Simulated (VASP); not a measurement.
All values below come from PBE GGA with D3 dispersion (Becke-Johnson damping), VASP's PBE PAW potentials (set 64) (plane waves; VASP).

Input for VASP

### INCAR
```
! general
SYSTEM  = NbC
PREC    = Accurate
ENCUT   = 520
LREAL   = .FALSE.
LASPH   = .TRUE.

! electronic loop
EDIFF   = 1E-6
NELM    = 100
ALGO    = Normal
LMAXMIX = 4

! smearing
ISMEAR  = 1
SIGMA   = 0.1

! functional
GGA     = PE
IVDW    = 12

! ions
IBRION  = 2
NSW     = 60
ISIF    = 3
EDIFFG  = -0.01

! output
LWAVE   = .FALSE.
LCHARG  = .FALSE.
```

File KPOINTS:
```
Automatic mesh
0
Gamma
13 13 13
0 0 0
```

File POSCAR:
```
NbC
1.0
  0.0000000000   2.2350000000   2.2350000000
  2.2350000000   0.0000000000   2.2350000000
  2.2350000000   2.2350000000   0.0000000000
Nb C
1 1
direct
  0.0000000000   0.0000000000   0.0000000000
  0.5000000000   0.5000000000   0.5000000000
```

POTCAR, in this order: Nb_sv C (PBE.64 set). Program: vasp_std.

The run wrote:

### OUTCAR
```
 ion  position               nearest neighbor table
   1  0.000  0.000  0.000-   2 2.23   2 2.23   2 2.23   2 2.23   2 2.23   2 2.23
   2  0.500  0.500  0.500-   1 2.23   1 2.23   1 2.23   1 2.23   1 2.23   1 2.23
  LATTYP: Found a face centered cubic cell.
 ALAT       =     4.4700000000
 Subroutine PRICEL returns:
 Original cell was already a primitive cell.
 Subroutine GETGRP returns: Found 48 space group operations
The static configuration has the point symmetry O_h .
The dynamic configuration has the point symmetry O_h .
 Subroutine INISYM returns: Found 48 space group operations
 Subroutine IBZKPT returns following result:
 Found     84 irreducible k-points:

 Following reciprocal coordinates:
            Coordinates               Weight
  0.000000  0.000000  0.000000      1.000000
  0.076923  0.000000  0.000000      8.000000
  0.153846  0.000000  0.000000      8.000000
  0.230769  0.000000  0.000000      8.000000
  0.307692  0.000000  0.000000      8.000000
  0.384615  0.000000  0.000000      8.000000
  0.461538  0.000000  0.000000      8.000000
  0.076923  0.076923  0.000000      6.000000
  0.153846  0.076923  0.000000     24.000000
  0.230769  0.076923  0.000000     24.000000
  0.307692  0.076923  0.000000     24.000000
  0.384615  0.076923  0.000000     24.000000
  0.461538  0.076923  0.000000     24.000000
 -0.461538  0.076923  0.000000     24.000000
 -0.384615  0.076923  0.000000     24.000000
 -0.307692  0.076923  0.000000     24.000000
 -0.230769  0.076923  0.000000     24.000000
 -0.153846  0.076923  0.000000     24.000000
 -0.076923  0.076923  0.000000     12.000000
  0.153846  0.153846  0.000000      6.000000
  0.230769  0.153846  0.000000     24.000000
  0.307692  0.153846  0.000000     24.000000
  0.384615  0.153846  0.000000     24.000000
  0.461538  0.153846  0.000000     24.000000
 -0.461538  0.153846  0.000000     24.000000
 -0.384615  0.153846  0.000000     24.000000
 -0.307692  0.153846  0.000000     24.000000
 -0.230769  0.153846  0.000000     24.000000
 -0.153846  0.153846  0.000000     12.000000
  0.230769  0.230769  0.000000      6.000000
  0.307692  0.230769  0.000000     24.000000
  0.384615  0.230769  0.000000     24.000000
  0.461538  0.230769  0.000000     24.000000
 -0.461538  0.230769  0.000000     24.000000
 -0.384615  0.230769  0.000000     24.000000
 -0.307692  0.230769  0.000000     24.000000
 -0.230769  0.230769  0.000000     12.000000
  0.307692  0.307692  0.000000      6.000000
  0.384615  0.307692  0.000000     24.000000
  0.461538  0.307692  0.000000     24.000000
   k-points           NKPTS =     84   k-points in BZ     NKDIM =     84   number of bands    NBANDS=     12
   number of dos      NEDOS =    301   number of ions     NIONS =      2
   total plane-waves  NPLWV =  13824
   dimension x,y,z NGX =    24 NGY =   24 NGZ =   24
   dimension x,y,z NGXF=    48 NGYF=   48 NGZF=   48
   ions per type =               1   1
   PREC   = accura    normal or accurate (medium, high low for compatibility)
   ISTART =      0    job   : 0-new  1-cont  2-samecut
   ICHARG =      2    charge: 1-file 2-atom 10-const
   ISPIN  =      1    spin polarized calculation?
   LNONCOLLINEAR =      F non collinear calculations
   LSORBIT =      F    spin-orbit coupling
   INIWAV =      1    electr: 0-lowe 1-rand  2-diag
   ENCUT  =  520.0 eV  38.22 Ry    6.18 a.u.   5.88  5.88  5.88*2*pi/ulx,y,z
   NELM   =    100;   NELMIN=  2; NELMDL= -5     # of ELM steps
   EDIFF  = 0.1E-05   stopping-criterion for ELM
   LREAL  =      F    real-space projection
   NLSPLINE    = F    spline interpolate recip. space projectors
   LMAXMIX     =    4 max onsite mixed and CHGCAR
...
```

**OSZICAR**
```
       N       E                     dE             d eps       ncg     rms          rms(c)
DAV:   1     0.153125608925E+03    0.15313E+03   -0.92813E+03  2024   0.142E+03
DAV:   2    -0.142448935664E+02   -0.16737E+03   -0.16061E+03  2272   0.501E+02
DAV:   3    -0.237368279626E+02   -0.94919E+01   -0.89437E+01  2976   0.945E+01
DAV:   4    -0.242946319246E+02   -0.55780E+00   -0.55215E+00  3036   0.231E+01
DAV:   5    -0.243154785066E+02   -0.20847E-01   -0.20848E-01  3180   0.368E+00    0.131E+01
DAV:   6    -0.206762584999E+02    0.36392E+01   -0.19280E+01  3132   0.386E+01    0.393E+00
DAV:   7    -0.205496231745E+02    0.12664E+00   -0.76193E-01  2860   0.933E+00    0.233E+00
DAV:   8    -0.205466874772E+02    0.29357E-02   -0.11040E-01  3024   0.396E+00    0.670E-01
DAV:   9    -0.205446882457E+02    0.19992E-02   -0.15342E-02  2820   0.126E+00    0.315E-01
DAV:  10    -0.205450990057E+02   -0.41076E-03   -0.11727E-03  3172   0.445E-01    0.762E-02
DAV:  11    -0.205450609895E+02    0.38016E-04   -0.24811E-04  2668   0.121E-01    0.211E-02
DAV:  12    -0.205450617339E+02   -0.74441E-06   -0.17390E-05  3192   0.535E-02    0.577E-03
DAV:  13    -0.205450613734E+02    0.36054E-06   -0.43489E-07  1700   0.871E-03
   1 F= -.21523552E+02 E0= -.21523703E+02  d E =-.215236E+02
       N       E                     dE             d eps       ncg     rms          rms(c)
DAV:   1    -0.207640450136E+02   -0.21898E+00   -0.10028E+01  2088   0.509E+01    0.467E+00
DAV:   2    -0.205123838563E+02    0.25166E+00   -0.80496E-01  2476   0.139E+01    0.159E+00
DAV:   3    -0.204649707814E+02    0.47413E-01   -0.20255E-01  3320   0.465E+00    0.567E-01
DAV:   4    -0.204696277721E+02   -0.46570E-02   -0.15312E-02  3504   0.103E+00    0.408E-01
DAV:   5    -0.204749633164E+02   -0.53355E-02   -0.14046E-02  3512   0.102E+00    0.179E-01
DAV:   6    -0.204749865417E+02   -0.23225E-04   -0.43036E-04  2324   0.228E-01    0.128E-01
DAV:   7    -0.204749167593E+02    0.69782E-04   -0.33222E-04  2556   0.196E-01    0.192E-02
DAV:   8    -0.204749083612E+02    0.83981E-05   -0.70930E-05  3232   0.750E-02    0.104E-02
DAV:   9    -0.204749078422E+02    0.51899E-06   -0.16890E-06  1860   0.195E-02
   2 F= -.21504099E+02 E0= -.21504287E+02  d E =0.194537E-01
       N       E                     dE             d eps       ncg     rms          rms(c)
DAV:   1    -0.206634491739E+02   -0.18854E+00   -0.46405E+00  2140   0.349E+01    0.296E+00
DAV:   2    -0.205551445859E+02    0.10830E+00   -0.43937E-01  2540   0.998E+00    0.112E+00
DAV:   3    -0.205311661791E+02    0.23978E-01   -0.71032E-02  3412   0.280E+00    0.298E-01
DAV:   4    -0.205322299368E+02   -0.10638E-02   -0.13777E-02  3520   0.102E+00    0.281E-01
DAV:   5    -0.205336872519E+02   -0.14573E-02   -0.12186E-03  3672   0.282E-01    0.153E-01
DAV:   6    -0.205345588123E+02   -0.87156E-03   -0.25795E-03  3712   0.420E-01    0.213E-02
DAV:   7    -0.205345552479E+02    0.35644E-05   -0.76781E-05  2420   0.820E-02    0.139E-02
DAV:   8    -0.205345523416E+02    0.29062E-05   -0.15329E-05  3548   0.437E-02    0.129E-02
DAV:   9    -0.205345551041E+02   -0.27625E-05   -0.17076E-06  1528   0.193E-02    0.784E-04
DAV:  10    -0.205345550994E+02    0.47260E-08   -0.19962E-07  1188   0.710E-03
   3 F= -.21528632E+02 E0= -.21528796E+02  d E =-.508008E-02
```

OUTCAR:
```
------------------------ aborting loop because EDIFF is reached ----------------------------------------
 Edisp (eV)   -0.99408
  FORCE on cell =-STRESS in cart. coord.  units (eV):
  Direction    XX          YY          ZZ          XY          YZ          ZX
  --------------------------------------------------------------------------------------
  Total      -0.00521    -0.00521    -0.00521     0.00000    -0.00000     0.00000
  in kB      -0.37983    -0.37983    -0.37983     0.00000    -0.00000     0.00000
  external pressure =       -0.38 kB  Pullay stress =        0.00 kB
  volume of cell :       21.99
      direct lattice vectors                 reciprocal lattice vectors
     0.000000000  2.223692653  2.223692653    -0.224851217  0.224851217  0.224851217
     2.223692653 -0.000000000  2.223692653     0.224851217 -0.224851217  0.224851217
     2.223692653  2.223692653 -0.000000000     0.224851217  0.224851217 -0.224851217
  FREE ENERGIE OF THE ION-ELECTRON SYSTEM (eV)
  ---------------------------------------------------
  free  energy   TOTEN  =       -21.5286324346 eV

  energy  without entropy=      -21.5291222487  energy(sigma->0) =      -21.52879571

 reached required accuracy - stopping structural energy minimisation
```
(Selected blocks of OUTCAR.)

### CONTCAR
```
NbC
   1.00000000000000
     0.0000000000000000    2.2236926530643011    2.2236926530643011
     2.2236926530643011   -0.0000000000000000    2.2236926530643011
     2.2236926530643011    2.2236926530643011   -0.0000000000000000
  Nb              C
     1     1
Direct
     0.0000000000000000    0.0000000000000000    0.0000000000000000
     0.5000000000000000    0.5000000000000000    0.5000000000000000
```

The compound is NbC in the rock salt structure. This run relaxes it. Symmetry was kept, so distortions that lower it aren't found. The electron count is odd and the run is not spin-polarised, which forces a metal.
